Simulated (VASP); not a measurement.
# CaMnO3 (Pm-3m) in VASP: single point with r2SCAN

Aim: the single point of CaMnO3 with r2SCAN.

Program: VASP 6.6.1. These are calculated values, not measurements. Logs are shortened: lines on timing, memory, paths and dates and some standing lists are left out, and cuts for length are marked.

## Step 1: The cell of the first run

The structure is cubic, space group Pm-3m (No. 221). Conventional cell: a = 3.747 Å, b = 3.747 Å, c = 3.747 Å, α = 90.00°, β = 90.00°, γ = 90.00°. Within 2.5 Å of Mn (site symmetry m-3m) lie 6 O at 1.87 Å. Within 2.5 Å of O (site symmetry 4/mmm) lie 2 Mn at 1.87 Å. Ca (site symmetry m-3m) has 12 O at 2.65 Å and 8 Mn at 3.25 Å within 3.5 Å.

## Step 2: Single point, r2SCAN, collinear spin, ferrimagnetic start

The input, POSCAR:

```
CaMnO3
1.0
    3.7473266100      0.0000000000      0.0000000000
    0.0000000000      3.7473266100      0.0000000000
    0.0000000000      0.0000000000      3.7473266100
Mn O Ca
1 3 1
Direct
    0.0000000000      0.0000000000      0.0000000000
    0.5000000000      0.0000000000      0.0000000000
    0.0000000000      0.5000000000      0.0000000000
    0.0000000000      0.0000000000      0.5000000000
    0.5000000000      0.5000000000      0.5000000000
```

The input, INCAR.step1:

```
SYSTEM = CaMnO3
PREC = Accurate ; ENCUT = 520
ISMEAR = -1 ; SIGMA = 0.1
LREAL = .FALSE. ; LASPH = .TRUE.
NELM = 150 ; ISPIN = 2
MAGMOM = -2 0.6 0.6 0.6 0.6 ; LMAXMIX = 4
NBANDS = 32 ; GGA = PE
ALGO = Normal ; EDIFF = 1E-4
LWAVE = .TRUE. ; LCHARG = .FALSE.
```

The input, INCAR.step2:

```
SYSTEM = CaMnO3
PREC = Accurate ; ENCUT = 520
EDIFF = 1E-7 ; ISMEAR = -1
SIGMA = 0.1 ; LREAL = .FALSE.
LASPH = .TRUE. ; NELM = 150
ALGO = Normal ; ISIF = 2
LWAVE = .FALSE. ; LCHARG = .TRUE.
ISPIN = 2 ; MAGMOM = -2 0.6 0.6 0.6 0.6
LORBIT = 11 ; LMAXMIX = 4
METAGGA = R2SCAN ; LMIXTAU = .TRUE.
LELF = .TRUE. ; LVHAR = .TRUE.
NBANDS = 32 ; ISTART = 1
```

The input, KPOINTS:

```
Automatic mesh
0
G
  6 6 6
  0 0 0
```

Potentials or basis: VASP PAW PBE potentials, release 64 (Mn_pv, O, Ca_sv).

Run with:

```console
cat potpaw_PBE.64/Mn_pv/POTCAR potpaw_PBE.64/O/POTCAR potpaw_PBE.64/Ca_sv/POTCAR > POTCAR
cp INCAR.step1 INCAR
mpirun -np 1 vasp_std > vasp.out
cp INCAR.step2 INCAR
mpirun -np 1 vasp_std > vasp.out
```

OUTCAR:

```text
SYSTEM = CaMnO3
   PREC = Accurate
   ENCUT = 520
   EDIFF = 1E-7
   ISMEAR = -1
   LREAL = .FALSE.
   LASPH = .TRUE.
   NELM = 150
   ISIF = 2
   ISPIN = 2
   LORBIT = 11
   METAGGA = R2SCAN
   ISTART = 1

 ion  position               nearest neighbor table
   1  0.000  0.000  0.000-   2 1.87   3 1.87   4 1.87   4 1.87   3 1.87   2 1.87
   2  0.500  0.000  0.000-   1 1.87   1 1.87
   3  0.000  0.500  0.000-   1 1.87   1 1.87
   4  0.000  0.000  0.500-   1 1.87   1 1.87
   5  0.500  0.500  0.500-

  LATTYP: Found a simple cubic cell.
 ALAT       =     3.7473266100

  Lattice vectors:

 A1 = (   3.7473266100,   0.0000000000,   0.0000000000)
 A2 = (   0.0000000000,   3.7473266100,   0.0000000000)
 A3 = (   0.0000000000,   0.0000000000,   3.7473266100)

Analysis of symmetry for initial positions (statically):
=====================================================================
 Subroutine PRICEL returns:
 Original cell was already a primitive cell.

 Routine SETGRP: Setting up the symmetry group for a
 simple cubic supercell.

 Subroutine GETGRP returns: Found 48 space group operations
 (whereof 48 operations were pure point group operations)
 out of a pool of 48 trial point group operations.

The static configuration has the point symmetry O_h .

Analysis of symmetry for dynamics (positions and initial velocities):
=====================================================================
 Subroutine PRICEL returns:
 Original cell was already a primitive cell.

 Routine SETGRP: Setting up the symmetry group for a
 simple cubic supercell.

 Subroutine GETGRP returns: Found 48 space group operations
 (whereof 48 operations were pure point group operations)
 out of a pool of 48 trial point group operations.

The dynamic configuration has the point symmetry O_h .

Analysis of structural, dynamic, and magnetic symmetry:
=====================================================================
 Subroutine PRICEL returns:
 Original cell was already a primitive cell.

 Routine SETGRP: Setting up the symmetry group for a
 simple cubic supercell.

 Subroutine GETGRP returns: Found 48 space group operations
 (whereof 48 operations were pure point group operations)
 out of a pool of 48 trial point group operations.

The overall configuration has the point symmetry O_h .

 Subroutine INISYM returns: Found 48 space group operations
 (whereof 48 operations are pure point group operations),
 and found     1 'primitive' translations

----------------------------------------------------------------------------------------

                                     Primitive cell

  volume of cell :      52.6217

  direct lattice vectors                    reciprocal lattice vectors
     3.747326610  0.000000000  0.000000000     0.266856910  0.000000000  0.000000000
     0.000000000  3.747326610  0.000000000     0.000000000  0.266856910  0.000000000
     0.000000000  0.000000000  3.747326610     0.000000000  0.000000000  0.266856910

  length of vectors
     3.747326610  3.747326610  3.747326610     0.266856910  0.266856910  0.266856910

  position of ions in fractional coordinates (direct lattice)
     0.000000000  0.000000000  0.000000000
     0.500000000  0.000000000  0.000000000
     0.000000000  0.500000000  0.000000000
     0.000000000  0.000000000  0.500000000
     0.500000000  0.500000000  0.500000000

  ion indices of the primitive-cell ions
   primitive index   ion index
                 1           1
                 2           2
                 3           3
                 4           4
                 5           5

----------------------------------------------------------------------------------------

 KPOINTS: Automatic mesh

Automatic generation of k-mesh.
 Grid dimensions read from file:
 generate k-points for:    6    6    6

 Generating k-lattice:

  Cartesian coordinates                     Fractional coordinates (reciprocal lattice)
     0.044476152  0.000000000  0.000000000     0.166666667  0.000000000  0.000000000
     0.000000000  0.044476152  0.000000000     0.000000000  0.166666667  0.000000000
     0.000000000  0.000000000  0.044476152     0.000000000  0.000000000  0.166666667

  Length of vectors
     0.044476152  0.044476152  0.044476152

  Shift w.r.t. Gamma in fractional coordinates (k-lattice)
     0.000000000  0.000000000  0.000000000

 Subroutine IBZKPT returns following result:
 ===========================================

 Found     20 irreducible k-points:

 Following reciprocal coordinates:
            Coordinates               Weight
  0.000000  0.000000  0.000000      1.000000
  0.166667  0.000000  0.000000      6.000000
  0.333333  0.000000  0.000000      6.000000
  0.500000  0.000000  0.000000      3.000000
  0.166667  0.166667  0.000000     12.000000
  0.333333  0.166667  0.000000     24.000000
[... 12 lines left out ...]
  0.500000  0.500000  0.333333      6.000000
  0.500000  0.500000  0.500000      1.000000
   k-points           NKPTS =     20   k-points in BZ     NKDIM =     20   number of bands    NBANDS=     32
   number of dos      NEDOS =    301   number of ions     NIONS =      5
   total plane-waves  NPLWV =  21952
   dimension x,y,z NGX =    28 NGY =   28 NGZ =   28
   dimension x,y,z NGXF=    56 NGYF=   56 NGZF=   56
   ions per type =               1   3   1
   NGX,Y,Z   is equivalent  to a cutoff of  12.42, 12.42, 12.42 a.u.
   NGXF,Y,Z  is equivalent  to a cutoff of  24.84, 24.84, 24.84 a.u.
 SYSTEM =  CaMnO3
   PREC   = accura    normal or accurate (medium, high low for compatibility)
   ISTART =      1    job   : 0-new  1-cont  2-samecut
   ICHARG =      0    charge: 1-file 2-atom 10-const
   ISPIN  =      2    spin polarized calculation?
   LNONCOLLINEAR =      F non collinear calculations
   LSORBIT =      F    spin-orbit coupling
   LASPH  =      T    aspherical Exc in radial PAW
   ENCUT  =  520.0 eV  38.22 Ry    6.18 a.u.   6.97  6.97  6.97*2*pi/ulx,y,z
   NELM   =    150;   NELMIN=  2; NELMDL=  0     # of ELM steps
   EDIFF  = 0.1E-06   stopping-criterion for ELM
   LREAL  =      F    real-space projection
   EDIFFG = 0.1E-05   stopping-criterion for IOM
   NSW    =      0    number of steps for IOM
   IBRION =     -1    ionic relax: 0-MD 1-quasi-New 2-CG
   NFREE  =      0    steps in history (QN), initial steepest desc. (CG)
   ISIF   =      2    stress and relaxation
   ISYM   =      2    0-nonsym 1-usesym 2-fastsym
   POTIM  = 0.5000    time-step for ionic-motion
   TEBEG  =    0.0;   TEEND  =   0.0 temperature during run
   PSTRESS=    0.0 pullay stress
   NELECT =      41.0000    total number of electrons
   NUPDOWN=      -1.0000    fix difference up-down
   EMIN   =  10.00;   EMAX   =-10.00  energy-range for DOS
   EFERMI =   0.00;   METHOD = LEGACY
   ISMEAR =    -1;   SIGMA  =   0.10  broadening in eV -4-tet -1-fermi 0-gaus
   EFERMI_NEDOS =   21; number of points for ismear=-14 and -15
   IALGO  =     38    algorithm
   IMIX   =      4    mixing-type and parameters
     AMIX     =   0.40;   BMIX     =  1.00
     AMIX_MAG =   1.60;   BMIX_MAG =  1.00
  volume/ion in A,a.u.               =      10.52        71.02
  Fermi-wavevector in a.u.,A,eV,Ry     =   1.506426  2.846733 30.875978  2.269320
  Thomas-Fermi vector in A             =   2.617145
   LORBIT       =     11    0 simple, 1 ext, 2 COOP (PROOUT), +10 PAW based schemes
   METAGGA = R2SCAN    functional components
   LHFCALC =     F    Hartree Fock is set to
   AEXX    =    0.0000 exact exchange contribution
   IVDW    =     0    specifies the selected vdW correction
   LEPSILON=     F    determine dielectric tensor
   LRPA    =     F    only Hartree local field effects (RPA)
 spin polarized calculation
  energy-cutoff  :      520.00
  volume of cell :       52.62
 maximum number of plane-waves:      1452
 NGX is ok and might be reduce to    28
   NGX = 13   NGY = 13   NGZ = 13

 number of electron      41.0000003 magnetization      -3.0849991

 Free energy of the ion-electron system (eV)
  ---------------------------------------------------
  ext. energy  EPLUGINS =         0.00000000
  ---------------------------------------------------
  free energy    TOTEN  =       -52.51356511 eV

  energy without entropy =      -52.49311238  energy(sigma->0) =      -52.50333874

 E-fermi :   4.4484     XC(G=0): -12.3534

 val. band max:        4.4235845516   @ k =   0.5000   0.5000   0.3333
 cond. band min:       4.4511799187   @ k =   0.5000   0.5000   0.5000
 fundamental gap:      0.0275953672
 Fermi energy:         4.4483986372

 spin component 1

 k-point     1 :       0.0000    0.0000    0.0000
  band No.  band energies     occupation
      1     -44.0627      1.00000
      2     -44.0627      1.00000
      3     -44.0626      1.00000
      4     -36.0195      1.00000
      5     -16.1183      1.00000
      6     -16.1183      1.00000
[... 689 lines left out ...]
     31      19.7108      0.00000
     32      19.7108      0.00000
 Fermi energy:         4.4483986372

 spin component 2

 k-point     1 :       0.0000    0.0000    0.0000
  band No.  band energies     occupation
      1     -47.9690      1.00000
      2     -47.9690      1.00000
      3     -47.9682      1.00000
      4     -36.0272      1.00000
      5     -16.1275      1.00000
      6     -16.1275      1.00000
[... 689 lines left out ...]
     31      19.4782      0.00000
     32      19.4782      0.00000

------------------------ aborting loop because EDIFF is reached ----------------------------------------

  FORCE on cell =-STRESS in cart. coord.  units (eV):
  Direction    XX          YY          ZZ          XY          YZ          ZX
  --------------------------------------------------------------------------------------
  -------------------------------------------------------------------------------------
  Total       -0.3573695     -0.3573695     -0.3573695     -0.0000000     -0.0000000     -0.0000000
  in kB      -10.8808650    -10.8808650    -10.8808650     -0.0000000     -0.0000000     -0.0000000
  external PRESSURE =     -10.8808650 kB  Pullay stress =       0.0000000 kB

 VOLUME and BASIS-vectors are now :
 -----------------------------------------------------------------------------
  energy-cutoff  :      520.00
  volume of cell :       52.62
      direct lattice vectors                 reciprocal lattice vectors
     3.747326610  0.000000000  0.000000000     0.266856910  0.000000000  0.000000000
     0.000000000  3.747326610  0.000000000     0.000000000  0.266856910  0.000000000
     0.000000000  0.000000000  3.747326610     0.000000000  0.000000000  0.266856910

 POSITION                                       TOTAL-FORCE (eV/Angst)
 -----------------------------------------------------------------------------------
      0.00000      0.00000      0.00000         0.000000      0.000000      0.000000
      1.87366      0.00000      0.00000         0.000000      0.000000      0.000000
      0.00000      1.87366      0.00000         0.000000      0.000000      0.000000
      0.00000      0.00000      1.87366         0.000000      0.000000      0.000000
      1.87366      1.87366      1.87366         0.000000      0.000000      0.000000
 -----------------------------------------------------------------------------------
    total drift:                                0.000000      0.000000     -0.000000

  FREE ENERGIE OF THE ION-ELECTRON SYSTEM (eV)
  ---------------------------------------------------
  free  energy   TOTEN  =       -52.5135651066 eV

  energy  without entropy=      -52.4931123775  energy(sigma->0) =      -52.50333874

 total charge

# of ion       s       p       d       tot
------------------------------------------
    1        0.378   6.473   4.883  11.733
    2        1.566   3.511   0.000   5.078
    3        1.566   3.511   0.000   5.078
    4        1.566   3.511   0.000   5.078
    5        2.013   5.854   0.197   8.064
--------------------------------------------------
tot          7.090  22.861   5.080  35.031

 magnetization (x)

# of ion       s       p       d       tot
------------------------------------------
    1       -0.003  -0.009  -2.705  -2.717
    2       -0.002  -0.077   0.000  -0.080
    3       -0.002  -0.077   0.000  -0.080
    4       -0.002  -0.077   0.000  -0.080
    5       -0.001  -0.001  -0.004  -0.006
--------------------------------------------------
tot         -0.010  -0.242  -2.710  -2.962
```

Wall time 6.9 min (1 thread of AMD EPYC, shared host); peak memory 0.19 GiB.

What came out:

```
Free energy                                           : -52.5136 eV
Pressure                                              : -1.1 GPa
Net moment                                            : -3.08 μB per cell
Site moments                                          : Mn -2.72; O -0.08; Ca -0.01 μB
Valence electrons inside the program's atomic spheres : Mn 11.73; O 5.08; Ca 8.06
```

Levels at points of the mesh, in eV from the Fermi level:
Spin up:
```csv
k point,band 16,band 17,band 18,band 19,band 20,band 21,band 22,band 23
"(0.00, 0.00, 0.00)",-1.37,-0.81,-0.81,-0.81,1.20,1.20,1.20,1.94
"(0.50, 0.00, 0.00)",-2.91,-2.24,-1.20,-1.20,1.31,1.96,3.02,3.02
"(0.50, 0.50, 0.00)",-3.19,-2.18,-2.18,-0.11,2.99,2.99,3.03,3.27
"(0.50, 0.50, 0.50)",-4.81,0.00,0.00,0.00,3.45,3.45,3.45,6.38
```
Spin down:
```csv
k point,band 18,band 19,band 20,band 21,band 22,band 23,band 24,band 25,band 26,band 27
"(0.00, 0.00, 0.00)",-1.75,-1.75,-0.95,-0.95,-0.95,-0.06,-0.06,5.44,5.44,6.81
"(0.50, 0.00, 0.00)",-2.57,-1.36,-1.36,-0.36,-0.36,-0.05,2.80,7.00,7.06,7.17
"(0.50, 0.50, 0.00)",-2.53,-0.85,-0.56,-0.56,-0.52,1.23,5.06,7.30,7.44,8.30
"(0.50, 0.50, 0.50)",-0.58,-0.58,-0.42,-0.42,-0.42,5.07,5.07,6.71,6.71,6.71
```

Caveat: the PAW data sets were made with another functional, which shifts forces and pressure a little; a cell with one magnetic atom can't hold antiferromagnetic order, which such compounds often take; semilocal functionals often make such compounds metallic where correlation or magnetic order opens a gap, which also shifts bond lengths. With open d or f shells a metallic result of r2SCAN can be an artefact of self-interaction; +U or a hybrid may open a gap.
